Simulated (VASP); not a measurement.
# Energy of a grain boundary: S11(113) boundary in fcc Ir, shift (0.5, 0.5), part 2 of 2

Aim: the energy of the boundary, from a bicrystal slab, a single-crystal slab with the same faces and the bulk.

VASP 6.6.1; PBE; plane waves and PAW (Ir).

So far. Step 5 (The bulk reference): Energy at zero smearing: -8.84214 eV. Step 5 (The bulk reference): The run ends at a pressure of 9.37 GPa.

## (7) States of the bicrystal

This step: PBE; plane waves and PAW (Ir) (VASP 6.6.1).

System of this step: S11(113) boundary in fcc Ir, shift (0.5, 0.5). The cell holds 16 atoms: 16 Ir. Cell: a = 2.715 Å, b = 4.702 Å, c = 29.522 Å, α = 90.0°, β = 90.0°, γ = 73.2°. It derives from Ir. Vacuum lies along c.

A static run shows whether the states at the boundary differ from those inside the grains.

INCAR reads:

```
SYSTEM = Ir
PREC = Normal
ENCUT = 300
EDIFF = 1E-05
NELM = 120
ISMEAR = -1
SIGMA = 0.1
LREAL = Auto
ALGO = Fast
GGA = PE
NBANDS = 109
LASPH = .TRUE.
LORBIT = 11
LWAVE = .FALSE.
LCHARG = .TRUE.
KPAR = 4
LVHAR = .TRUE.
NEDOS = 1500
```

POSCAR reads:

```
Ir
1.0
    2.7148657757      0.0000000000      0.0000000000
    1.3574328878      4.5020955671      0.0000000000
    0.0000000000      0.0000000000     29.5219625024
Ir
16
Direct
    0.9090909090      0.1818181819      0.1693654343
    0.6363636363      0.7272727273      0.2085776871
    0.3636363636      0.2727272728      0.2477899399
    0.0888506417      0.8174046443      0.2880871495
    0.8168521896      0.3602957523      0.3267192128
    0.5448401720      0.9027727748      0.3681230737
    0.2724971367      0.4485892692      0.4050416909
    0.9975264965      0.9977128505      0.4490300616
    0.2713728284      0.4482659303      0.4937100901
    0.5440862055      0.9025130601      0.5296853697
    0.8153826543      0.3588371158      0.5716439476
    0.0863857629      0.8157668917      0.6108085811
    0.3584572204      0.2707663217      0.6507023055
    0.6276730167      0.7306812383      0.6889601078
    0.9042666098      0.1738377737      0.7330015936
    0.1788397158      0.6254712867      0.7642001553
```

KPOINTS reads:

```
Automatic mesh
0
Gamma
9 9 1
0 0 0
```

Potentials, in the order of the species: Ir (PBE family, release 64).

Started as:

```
> mpirun -np 4 vasp_std
```

The job ended after 2.6 min (4 MPI ranks of Intel Xeon 6975P-C (Granite Rapids), shared host; peak memory 1.9 GiB).

Numbers from this step:

- electronic cycles: 41
- electrons: 144
- free energy (TOTEN): -136.9392 eV
- energy at zero smearing: -136.6357 eV
- Fermi energy: 4.494 eV
- DOS at the Fermi level: 18.41 states/eV/cell

The density of states has structure finer than the step of the table below, so its rows give means over 0.5 eV, whole bins alone (the curve runs from -11.7 to 7.93 eV). Peaks (eV: height): total -6.55: 18.2, -3.37: 25.3, 0.77: 21.9; Ir s -7.03: 3.22; Ir p -3.53: 2.17, 3.00: 1.30, 4.03: 1.64, 6.10: 1.50; Ir d -3.37: 20.9, 0.77: 20.1.

Means over bins of 0.080 eV. The density of states by energy, zero at the Fermi level; means over each step; values in states/eV/cell:

| energy (eV) | total | Ir s | Ir p | Ir d |
| --- | --- | --- | --- | --- |
| -11.0 | 0.0301 | 0.0251 | 2.2e-4 | 0 |
| -10.5 | 0.373 | 0.305 | 0.0109 | 8.8e-4 |
| -10.0 | 0.780 | 0.619 | 0.0390 | 0.00698 |
| -9.5 | 1.04 | 0.778 | 0.0809 | 0.0260 |
| -9.0 | 1.61 | 1.14 | 0.158 | 0.0788 |
| -8.5 | 1.98 | 1.28 | 0.226 | 0.193 |
| -8.0 | 3.76 | 1.96 | 0.397 | 0.953 |
| -7.5 | 8.69 | 2.95 | 0.631 | 4.21 |
| -7.0 | 14.1 | 3.15 | 0.931 | 8.64 |
| -6.5 | 17.7 | 2.49 | 1.07 | 12.6 |
| -6.0 | 16.5 | 1.46 | 1.13 | 12.5 |
| -5.5 | 15.0 | 0.701 | 1.26 | 11.7 |
| -5.0 | 17.5 | 0.492 | 1.58 | 13.9 |
| -4.5 | 19.9 | 0.561 | 1.77 | 15.9 |
| -4.0 | 21.9 | 0.643 | 1.97 | 17.6 |
| -3.5 | 24.5 | 0.609 | 2.13 | 20.1 |
| -3.0 | 22.6 | 0.495 | 1.89 | 18.7 |
| -2.5 | 18.3 | 0.360 | 1.50 | 15.1 |
| -2.0 | 18.1 | 0.325 | 1.34 | 15.1 |
| -1.5 | 18.3 | 0.300 | 1.14 | 15.5 |
| -1.0 | 18.0 | 0.294 | 0.964 | 15.4 |
| -0.5 | 18.4 | 0.276 | 0.888 | 15.9 |
| 0.0 | 18.5 | 0.257 | 0.774 | 16.3 |
| 0.5 | 20.2 | 0.238 | 0.624 | 18.3 |
| 1.0 | 19.3 | 0.273 | 0.572 | 17.6 |
| 1.5 | 8.21 | 0.286 | 0.593 | 6.86 |
| 2.0 | 6.20 | 0.489 | 1.03 | 4.11 |
| 2.5 | 4.26 | 0.380 | 0.892 | 2.51 |
| 3.0 | 4.80 | 0.487 | 1.16 | 2.49 |
| 3.5 | 3.47 | 0.393 | 0.896 | 1.71 |
| 4.0 | 5.56 | 0.680 | 1.53 | 2.53 |
| 4.5 | 4.57 | 0.612 | 1.30 | 1.93 |
| 5.0 | 4.62 | 0.665 | 1.27 | 1.64 |
| 5.5 | 4.20 | 0.756 | 1.07 | 1.30 |
| 6.0 | 5.97 | 1.06 | 1.39 | 1.58 |
| 6.5 | 5.27 | 1.13 | 1.05 | 1.23 |
| 7.0 | 4.88 | 1.12 | 0.888 | 1.06 |
| 7.5 | 6.91 | 1.76 | 1.26 | 1.55 |

Zero at the Fermi level. Table of planar average of the electrostatic potential by height:

height (Å), planar average of the electrostatic potential (eV) and a bar from the least value:
```
        0        5.2 ##############################
        1        5.2 ##############################
        2        5.2 ##############################
        3        5.0 ##############################
        4        2.3 #########################
        5       -8.3 #######
        6       -9.9 #####
        7      -10.1 ####
        8      -10.0 ####
        9      -10.6 ###
       10       -9.7 #####
       11      -10.6 ###
       12       -9.9 ####
       13       -8.7 #######
       14       -8.2 #######
       15      -11.4 ##
       16       -9.6 #####
       17      -10.1 ####
       18      -10.2 ####
       19      -10.2 ####
       20      -10.5 ####
       21       -8.5 #######
       22      -12.6 
       23       -4.8 #############
       24        4.4 #############################
       25        5.2 ##############################
       26        5.2 ##############################
       27        5.2 ##############################
       28        5.2 ##############################
       29        5.2 ##############################
```

Density of states in the PAW spheres, an atom over height of the layer and energy from the Fermi level.

Ten even steps from '0' (0.08 states/eV) to '9' (1.85 states/eV), each cell a mean:
```
7656655555656556
8755445554445567
9654345555434568
9645445544444467
8545555554555457
7554545555555456
7654555544454467
8644455645444467
8655555665545567
7777877777777667
6778877778888666
6767776667677666
4655666666666566
3655566666555565
2554446565444553
2454344454444542
3565445444445543
2465555455555643
1366665456665632
0244543344554421
0123332223333210
0011111011111100
```
Columns: height of the layer (Å) from 5 to 22.6 (not evenly spaced); rows upwards: energy from the Fermi level (eV) from -7.9 to 0.5.

Force by atom:

| atom | x (eV/Å) | y (eV/Å) | z (eV/Å) | size |
| --- | --- | --- | --- | --- |
| Ir1 | 0.00 | -0.21 | 1.10 | 1.12 |
| Ir2 | -0.02 | 0.08 | -0.59 | 0.60 |
| Ir3 | -0.03 | 0.13 | -0.38 | 0.41 |
| Ir4 | 0.01 | 0.00 | 0.00 | 0.01 |
| Ir5 | 0.02 | -0.01 | 0.00 | 0.02 |
| Ir6 | 0.02 | 0.00 | 0.00 | 0.02 |
| Ir7 | 0.00 | 0.00 | -0.01 | 0.01 |
| Ir8 | -0.01 | 0.01 | -0.01 | 0.01 |
| Ir9 | -0.01 | 0.00 | -0.01 | 0.01 |
| Ir10 | 0.00 | 0.00 | -0.01 | 0.01 |
| Ir11 | 0.00 | 0.00 | -0.02 | 0.02 |
| Ir12 | -0.01 | -0.01 | -0.01 | 0.01 |
| Ir13 | -0.01 | 0.00 | -0.02 | 0.02 |
| Ir14 | 0.00 | 0.00 | -0.02 | 0.02 |
| Ir15 | 0.02 | 0.00 | 0.00 | 0.02 |
| Ir16 | 0.01 | 0.00 | -0.02 | 0.02 |

Valence density in the ca plane at fractional y = 0.174, with atoms of Ir within 0.2 Å of it. It is the smooth field of the valence electrons, not physical close to the nuclei.

Ten even steps from '0' (0.0 e/Å³) to '9' (2.5 e/Å³), each cell a mean:
```
00123431100012333111111112699741000000000000
00123321100012232111121112578631000000000000
11112221111111221112343211345420000000000000
11111111111111111113565311122210000000000000
11111111111111110013676311111100000000000000
11111111111111111113565311122210000000000000
11112221111111221112343211345420000000000000
00123331100012332111121112578631000000000000
```
Columns run along c (16.0 Å, from fractional 0.39 to 0.93 of the cell), rows up along a (2.7 Å). Atoms in or near the plane, at fractional coordinates: Ir at (0.73, 0.90).

The map of layer states is cut here 0.5 eV above the Fermi level, so it leaves out the states above that.

At the Fermi level the layers hold between 0.82 and 1.79 states/eV an atom; on this mesh differences of that kind are partly noise.

## (8) What came out

```yaml
boundary_energy: 0.612 J/m²
```

**Reading.** The boundary costs 0.61 J/m². The value belongs to the minimum reached from this rigid shift of the grains, which need not be the boundary's lowest structure. The slabs are thin, so the boundary and the free faces still feel each other, and mesh and lattice leave an error that was not measured here and may reach some hundredths of a J/m².

[Lines on the potential files, build, host, timing and source positions are cut from VASP's logs without a mark.]

[Logs are printed without paths, hosts, clocks, repeated set-up lines and the standing remarks that a program may print on its own settings, such as how far it seeks lower states.]

[Hosts, paths, dates, database ids (printed as entryN), source tags and the programs' standing remarks are cut or masked in the printed files.]

[Runs that stopped without an error message from VASP are left out.]

[In band tables of VASP the shares of atoms and orbitals are scaled to a sum of 1 inside the atoms' spheres.]
